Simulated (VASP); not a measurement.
OSZICAR of a VASP run on TlBr (CsCl type):

**OSZICAR**
```
       N       E                     dE             d eps       ncg     rms          rms(c)
DAV:   1     0.935092507698E+02    0.93509E+02   -0.93730E+03  1200   0.115E+03
DAV:   2    -0.195304645588E+01   -0.95462E+02   -0.92785E+02  1420   0.238E+02
DAV:   3    -0.583676319910E+01   -0.38837E+01   -0.38787E+01  1210   0.429E+01
DAV:   4    -0.585905301891E+01   -0.22290E-01   -0.22289E-01  1372   0.401E+00
DAV:   5    -0.585925584027E+01   -0.20282E-03   -0.20282E-03  1252   0.370E-01    0.251E+00
DAV:   6    -0.557391687012E+01    0.28534E+00   -0.50070E-01  1268   0.376E+00    0.146E+00
DAV:   7    -0.554259557294E+01    0.31321E-01   -0.16137E-01  1168   0.189E+00    0.820E-01
DAV:   8    -0.554330853152E+01   -0.71296E-03   -0.20066E-02  1222   0.101E+00    0.138E-01
DAV:   9    -0.554308973491E+01    0.21880E-03   -0.18477E-03  1328   0.236E-01    0.842E-02
DAV:  10    -0.554326409870E+01   -0.17436E-03   -0.40177E-04  1150   0.113E-01    0.242E-02
DAV:  11    -0.554325948839E+01    0.46103E-05   -0.41607E-05  1288   0.459E-02    0.547E-03
DAV:  12    -0.554326047263E+01   -0.98423E-06   -0.32822E-06  1198   0.121E-02    0.233E-03
DAV:  13    -0.554326058079E+01   -0.10816E-06   -0.20566E-07  1264   0.302E-03    0.934E-04
DAV:  14    -0.554326064293E+01   -0.62143E-07   -0.28578E-08   638   0.112E-03
   1 F= -.55432606E+01 E0= -.55432606E+01  d E =-.101890E-14
```

**Question.** Which electronic solver shows in the log?

**Answer.** It is blocked Davidson (ALGO = Normal, or the opening steps of other solvers). The INCAR had ALGO = Normal.

**Question.** Can the final energy be trusted as converged?

**Answer.** Self-consistency was reached. It stopped with EDIFF = 1E-7, NELM = 100 (PBE GGA, plane waves, VASP's PBE PAW potentials (set 64)).

The compound is TlBr in the CsCl type structure. This cell was strained or had an atom moved on purpose.
